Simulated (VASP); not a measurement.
A VASP calculation is set up with these files.

### KPOINTS
```
Automatic mesh
0
Gamma
8 8 8
0 0 0
```

**POSCAR**
```
PdIn
1
    3.3150000000     0.0000000000     0.0000000000
    0.0000000000     3.3150000000     0.0000000000
    0.0000000000     0.0000000000     3.3150000000
In Pd
1 1
Selective dynamics
Direct
  0.5361990950   0.5150829563   0.5000000000 F F F
  0.0000000000   0.0000000000   0.0000000000 F F F
```

INCAR:
```
SYSTEM = PdIn
PREC = Accurate
ENCUT = 400
EDIFF = 1E-6
NELM = 100
ALGO = Normal
LREAL = .FALSE.
LASPH = .TRUE.
ISMEAR = 1
SIGMA = 0.1
GGA = PE
LMAXMIX = 4
LWAVE = .FALSE.
LCHARG = .FALSE.
ISIF = 2
IBRION = 2
NSW = 40
EDIFFG = -0.01
```

POTCAR, in this order: In_d Pd (PBE.64 set). Program: vasp_std.

Q: What happens when VASP runs on this input?

A: There is a fault: selective dynamics freezes every atom. The run ends without an error. Against the sound run, the energy per atom (σ→0) increases by 0.014 eV/atom; the pressure rises by 0.73 GPa; the largest force rises by 0.434 eV/Å.

### standard output
```
 POSCAR found type information on POSCAR InPd
 POSCAR found :  2 types and       2 ions
 Reading from existing POTCAR
 Reading from existing POTCAR
 LDA part: xc-table for (Slater+PW92), standard interpolation
 POSCAR, INCAR and KPOINTS ok, starting setup
 WAVECAR not read
 entering main loop
       N       E                     dE             d eps       ncg     rms          rms(c)
DAV:   1     0.147254359439E+03    0.14725E+03   -0.98010E+03  5137   0.167E+03
DAV:   2    -0.194182772541E+01   -0.14920E+03   -0.14538E+03  5415   0.373E+02
DAV:   3    -0.878664228884E+01   -0.68448E+01   -0.67827E+01  6381   0.870E+01
DAV:   4    -0.890938560910E+01   -0.12274E+00   -0.12270E+00  6290   0.112E+01
DAV:   5    -0.891497792290E+01   -0.55923E-02   -0.55923E-02  7501   0.210E+00    0.593E+00
DAV:   6    -0.875485605910E+01    0.16012E+00   -0.37820E-01  6297   0.954E+00    0.280E+00
DAV:   7    -0.872188341349E+01    0.32973E-01   -0.75139E-02  6781   0.501E+00    0.123E+00
DAV:   8    -0.871575093519E+01    0.61325E-02   -0.21756E-02  5576   0.144E+00    0.382E-01
DAV:   9    -0.871504960246E+01    0.70133E-03   -0.19231E-03  6605   0.760E-01    0.639E-02
DAV:  10    -0.871505391851E+01   -0.43161E-05   -0.57146E-05  6663   0.119E-01    0.260E-02
DAV:  11    -0.871505451410E+01   -0.59558E-06   -0.72082E-06  5898   0.271E-02
   1 F= -.87150545E+01 E0= -.87142882E+01  d E =-.871505E+01
 curvature:   0.00 expect dE= 0.000E+00 dE for cont linesearch  0.000E+00
 trial: gam= 0.00000 g(F)=  0.000E+00 g(S)=  0.000E+00 ort = 0.000E+00 (trialstep = 0.100E+01)
 search vector abs. value=  0.100E-09
 reached required accuracy - stopping structural energy minimisation
```

**OUTCAR**
```
------------------------ aborting loop because EDIFF is reached ----------------------------------------
  FORCE on cell =-STRESS in cart. coord.  units (eV):
  Direction    XX          YY          ZZ          XY          YZ          ZX
  --------------------------------------------------------------------------------------
  Total       -0.1901431     -0.0988790     -0.0778957      0.1107009      0.0000000      0.0000000
  in kB       -8.3625871     -4.3487482     -3.4258884      4.8686770      0.0000000      0.0000000
  external PRESSURE =      -5.3790746 kB  Pullay stress =       0.0000000 kB
  volume of cell :       36.43
      direct lattice vectors                 reciprocal lattice vectors
     3.315000000  0.000000000  0.000000000     0.301659125  0.000000000  0.000000000
     0.000000000  3.315000000  0.000000000     0.000000000  0.301659125  0.000000000
     0.000000000  0.000000000  3.315000000     0.000000000  0.000000000  0.301659125
 POSITION                                       TOTAL-FORCE (eV/Angst)
 -----------------------------------------------------------------------------------
      1.77750      1.70750      1.65750        -0.405584     -0.179010      0.000000
      0.00000      0.00000      0.00000         0.405584      0.179010      0.000000
 -----------------------------------------------------------------------------------
    total drift:                               -0.000175     -0.000126     -0.000008
  FREE ENERGIE OF THE ION-ELECTRON SYSTEM (eV)
  ---------------------------------------------------
  free  energy   TOTEN  =        -8.7150545141 eV

  energy  without entropy=       -8.7127555814  energy(sigma->0) =       -8.71428820

 reached required accuracy - stopping structural energy minimisation
```
(Selected blocks of OUTCAR.)

To mend it, correct POSCAR.
File POSCAR:
```
PdIn
1
    3.3150000000     0.0000000000     0.0000000000
    0.0000000000     3.3150000000     0.0000000000
    0.0000000000     0.0000000000     3.3150000000
In Pd
1 1
Direct
  0.5361990950   0.5150829563   0.5000000000
  0.0000000000   0.0000000000   0.0000000000
```
The mended run (PBE GGA, plane waves, VASP's PBE PAW potentials (set 64)) converges, and its OSZICAR ends with
```
   4 F= -.87434961E+01 E0= -.87427068E+01  d E =-.284416E-01
```

The compound is PdIn in the CsCl type structure. The cell was not relaxed at this level, atoms are displaced from their ideal sites. The electron count is odd and the run is not spin-polarised, which forces a metal.
